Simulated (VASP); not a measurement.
# PPb2 (P6mm) in VASP: reference runs

How does PPb2 come out in PBE? The cell is run as given.

All numbers are computed with VASP 6.6.1; they aren't measurements. Logs are shortened: lines on timing, memory, paths and dates and some standing lists are left out, and cuts for length are marked.

## Step 1: The structure

It takes space group P6mm (No. 183, hexagonal). Conventional cell: a = 4.627 Å, b = 4.627 Å, c = 5.287 Å, α = 90.00°, β = 90.00°, γ = 120.00°. Around P (site symmetry 6mm) lie 12 Pb at 3.72 to 3.79 Å. Around Pb (site symmetry 3m) lie 3 Pb at 2.67 Å.

The cell was built by a generator and needn't be a form met in nature.

## Step 2: Single point, PBE

The input, INCAR:

```
ALGO = Normal ; EDIFF = 1E-7
ENCUT = 520 ; GGA = PE
ISIF = 2 ; ISMEAR = -1
LASPH = True ; LCHARG = False
LREAL = False ; LWAVE = False
NBANDS = 24 ; NELM = 100
PREC = Accurate ; SIGMA = 0.05
```

The input, KPOINTS:

```
k-points
0
Gamma
  7 7 5
```

The input, POSCAR:

```
PPb2
1.0
    4.6265748400      0.0000000000      0.0000000000
   -2.3132874200      4.0067313400      0.0000000000
    0.0000000000      0.0000000000      5.2874868900
P Pb
1 2
Direct
    0.0000000000      0.0000000000      0.9967861200
    0.6666666700      0.3333333300      0.4876069400
    0.3333333300      0.6666666700      0.4876069400
```

Potentials or basis: VASP PAW PBE potentials, release 64 (P, Pb_d).

Started as:

```sh
> cat potpaw_PBE.64/P/POTCAR potpaw_PBE.64/Pb_d/POTCAR > POTCAR
> mpirun -np 1 vasp_std > vasp.out
```

OUTCAR:

```text
EDIFF = 1E-7
   ENCUT = 520
   GGA = PE
   ISIF = 2
   ISMEAR = -1
   LASPH = True
   LREAL = False
   NELM = 100
   PREC = Accurate

 ion  position               nearest neighbor table
   1  0.000  0.000  0.997-
   2  0.667  0.333  0.488-   3 2.67   3 2.67   3 2.67
   3  0.333  0.667  0.488-   2 2.67   2 2.67   2 2.67

  LATTYP: Found a hexagonal cell.
 ALAT       =     4.6265748400
 C/A-ratio  =     1.1428512610

  Lattice vectors:

 A1 = (   4.6265748400,   0.0000000000,   0.0000000000)
 A2 = (  -2.3132874200,   4.0067313400,   0.0000000000)
 A3 = (   0.0000000000,   0.0000000000,   5.2874868900)

Analysis of symmetry for initial positions (statically):
=====================================================================
 Subroutine PRICEL returns:
 Original cell was already a primitive cell.

 Routine SETGRP: Setting up the symmetry group for a
 hexagonal supercell.

 Subroutine GETGRP returns: Found 12 space group operations
 (whereof 12 operations were pure point group operations)
 out of a pool of 24 trial point group operations.

The static configuration has the point symmetry C_6v.

Analysis of symmetry for dynamics (positions and initial velocities):
=====================================================================
 Subroutine PRICEL returns:
 Original cell was already a primitive cell.

 Routine SETGRP: Setting up the symmetry group for a
 hexagonal supercell.

 Subroutine GETGRP returns: Found 12 space group operations
 (whereof 12 operations were pure point group operations)
 out of a pool of 24 trial point group operations.

The dynamic configuration has the point symmetry C_6v.

 Subroutine INISYM returns: Found 12 space group operations
 (whereof 12 operations are pure point group operations),
 and found     1 'primitive' translations

----------------------------------------------------------------------------------------

                                     Primitive cell

  volume of cell :      98.0165

  direct lattice vectors                    reciprocal lattice vectors
     4.626574840  0.000000000  0.000000000     0.216142618  0.124789999  0.000000000
    -2.313287420  4.006731340  0.000000000     0.000000000  0.249579998  0.000000000
     0.000000000  0.000000000  5.287486890     0.000000000  0.000000000  0.189125764

  length of vectors
     4.626574840  4.626574837  5.287486890     0.249579998  0.249579998  0.189125764

  position of ions in fractional coordinates (direct lattice)
[... 78 lines left out ...]
   ENCUT  =  520.0 eV  38.22 Ry    6.18 a.u.   8.60  8.60  9.83*2*pi/ulx,y,z
   NELM   =    100;   NELMIN=  2; NELMDL= -5     # of ELM steps
   EDIFF  = 0.1E-06   stopping-criterion for ELM
   LREAL  =      F    real-space projection
   EDIFFG = 0.1E-05   stopping-criterion for IOM
   NSW    =      0    number of steps for IOM
   IBRION =     -1    ionic relax: 0-MD 1-quasi-New 2-CG
   NFREE  =      0    steps in history (QN), initial steepest desc. (CG)
   ISIF   =      2    stress and relaxation
   ISYM   =      2    0-nonsym 1-usesym 2-fastsym
   POTIM  = 0.5000    time-step for ionic-motion
   TEBEG  =    0.0;   TEEND  =   0.0 temperature during run
   PSTRESS=    0.0 pullay stress
   NELECT =      33.0000    total number of electrons
   NUPDOWN=      -1.0000    fix difference up-down
   EMIN   =  10.00;   EMAX   =-10.00  energy-range for DOS
   EFERMI =   0.00;   METHOD = LEGACY
   ISMEAR =    -1;   SIGMA  =   0.05  broadening in eV -4-tet -1-fermi 0-gaus
   EFERMI_NEDOS =   21; number of points for ismear=-14 and -15
   IALGO  =     38    algorithm
   IMIX   =      4    mixing-type and parameters
     AMIX     =   0.40;   BMIX     =  1.00
     AMIX_MAG =   1.60;   BMIX_MAG =  1.00
  volume/ion in A,a.u.               =      32.67       220.48
  Fermi-wavevector in a.u.,A,eV,Ry     =   1.138885  2.152180 17.647551  1.297058
  Thomas-Fermi vector in A             =   2.275589
   LORBIT       =      0    0 simple, 1 ext, 2 COOP (PROOUT), +10 PAW based schemes
   GGA     = PE    functional components
   LHFCALC =     F    Hartree Fock is set to
   AEXX    =    0.0000 exact exchange contribution
   IVDW    =     0    specifies the selected vdW correction
   LEPSILON=     F    determine dielectric tensor
   LRPA    =     F    only Hartree local field effects (RPA)
 non-spin polarized calculation
  energy-cutoff  :      520.00
  volume of cell :       98.02
 maximum number of plane-waves:      2669
 NGX is ok and might be reduce to    36
   NGX = 17   NGY = 17   NGZ = 19

 number of electron      32.9999996 magnetization

 Free energy of the ion-electron system (eV)
  ---------------------------------------------------
  ext. energy  EPLUGINS =         0.00000000
  ---------------------------------------------------
  free energy    TOTEN  =        -8.38017300 eV

  energy without entropy =       -8.35121507  energy(sigma->0) =       -8.36569403

 E-fermi :   4.4922     XC(G=0):  -9.0434

 val. band max:        4.4895526729   @ k =   0.0000   0.0000   0.2000
 cond. band min:       4.5266522210   @ k =   0.2857   0.0000   0.4000
 fundamental gap:      0.0370995481
 Fermi energy:         4.4922091207

 k-point     1 :       0.0000    0.0000    0.0000
  band No.  band energies     occupation
      1     -13.4526      2.00000
      2     -13.3073      2.00000
      3     -13.3073      2.00000
      4     -13.1236      2.00000
      5     -13.1236      2.00000
      6     -12.7662      2.00000
[... 637 lines left out ...]
     23      12.3960      0.00000
     24      12.9239      0.00000

------------------------ aborting loop because EDIFF is reached ----------------------------------------

  FORCE on cell =-STRESS in cart. coord.  units (eV):
  Direction    XX          YY          ZZ          XY          YZ          ZX
  --------------------------------------------------------------------------------------
  -------------------------------------------------------------------------------------
  Total        8.6649239      8.6649239     -5.7389324      0.0000000      0.0000000     -0.0000000
  in kB      141.6368358    141.6368355    -93.8085820      0.0000000      0.0000000     -0.0000000
  external PRESSURE =      63.1550298 kB  Pullay stress =       0.0000000 kB

 VOLUME and BASIS-vectors are now :
 -----------------------------------------------------------------------------
  energy-cutoff  :      520.00
  volume of cell :       98.02
      direct lattice vectors                 reciprocal lattice vectors
     4.626574840  0.000000000  0.000000000     0.216142618  0.124789999  0.000000000
    -2.313287420  4.006731340  0.000000000     0.000000000  0.249579998  0.000000000
     0.000000000  0.000000000  5.287486890     0.000000000  0.000000000  0.189125764

 POSITION                                       TOTAL-FORCE (eV/Angst)
 -----------------------------------------------------------------------------------
      0.00000      0.00000      5.27049        -0.000000     -0.000000      0.130586
      2.31329      1.33558      2.57822        -0.000000      0.000000     -0.065293
     -0.00000      2.67115      2.57822         0.000000     -0.000000     -0.065293
 -----------------------------------------------------------------------------------
    total drift:                                0.000000      0.000000      0.000060

  FREE ENERGIE OF THE ION-ELECTRON SYSTEM (eV)
  ---------------------------------------------------
  free  energy   TOTEN  =        -8.3801729960 eV

  energy  without entropy=       -8.3512150689  energy(sigma->0) =       -8.36569403
```

OSZICAR:

```text
N       E                     dE             d eps       ncg     rms          rms(c)
DAV:   1     0.333444867360E+03    0.33344E+03   -0.15431E+04  1152   0.143E+03
DAV:   2     0.180070709285E+02   -0.31544E+03   -0.30534E+03  1160   0.395E+02
DAV:   3    -0.763605458119E+01   -0.25643E+02   -0.24938E+02  1512   0.134E+02
DAV:   4    -0.862376956220E+01   -0.98771E+00   -0.98511E+00  1336   0.304E+01
DAV:   5    -0.867187700819E+01   -0.48107E-01   -0.48105E-01  1712   0.641E+00    0.257E+00
DAV:   6    -0.843430927499E+01    0.23757E+00   -0.70178E-01  1664   0.658E+00    0.163E+00
DAV:   7    -0.838783773048E+01    0.46472E-01   -0.12024E-01  1536   0.179E+00    0.943E-01
DAV:   8    -0.837985272398E+01    0.79850E-02   -0.41623E-02  1744   0.192E+00    0.259E-01
DAV:   9    -0.837992896146E+01   -0.76237E-04   -0.48768E-03  1408   0.692E-01    0.149E-01
DAV:  10    -0.838016518335E+01   -0.23622E-03   -0.61470E-04  1608   0.269E-01    0.267E-02
DAV:  11    -0.838017441680E+01   -0.92335E-05   -0.36555E-05  1704   0.620E-02    0.163E-02
DAV:  12    -0.838017297920E+01    0.14376E-05   -0.59543E-06  1632   0.221E-02    0.472E-03
DAV:  13    -0.838017308482E+01   -0.10562E-06   -0.53347E-07  1440   0.834E-03    0.174E-03
DAV:  14    -0.838017299597E+01    0.88853E-07   -0.11872E-07  1112   0.306E-03
   1 F= -.83801730E+01 E0= -.83656940E+01  d E =-.289579E-01
```

stdout:

```text
POSCAR found type information on POSCAR P Pb
 POSCAR found :  2 types and       3 ions
 scaLAPACK will be used
 LDA part: xc-table for (Slater+PW92), standard interpolation
 POSCAR, INCAR and KPOINTS ok, starting setup
 FFT: planning ... GRIDC
 FFT: planning ... GRID_SOFT
 FFT: planning ... GRID
 WAVECAR not read
 entering main loop
```

It took 27 s on 1 thread of Intel Xeon 6975P-C (Granite Rapids), shared host; peak memory 0.23 GiB.

What came out:

- Free energy: -8.3802 eV
- Pressure: 6.3 GPa
- Largest force: 0.131 eV/Å
- Band gap on the k mesh: none (metal or under the smearing width)

Forces in eV/Å, atoms in the order of the input:
```
P    0.000  0.000  0.131
Pb   0.000  0.000 -0.065
Pb   0.000  0.000 -0.065
```

The run has no spin-orbit coupling, so splittings on Pb are missing.
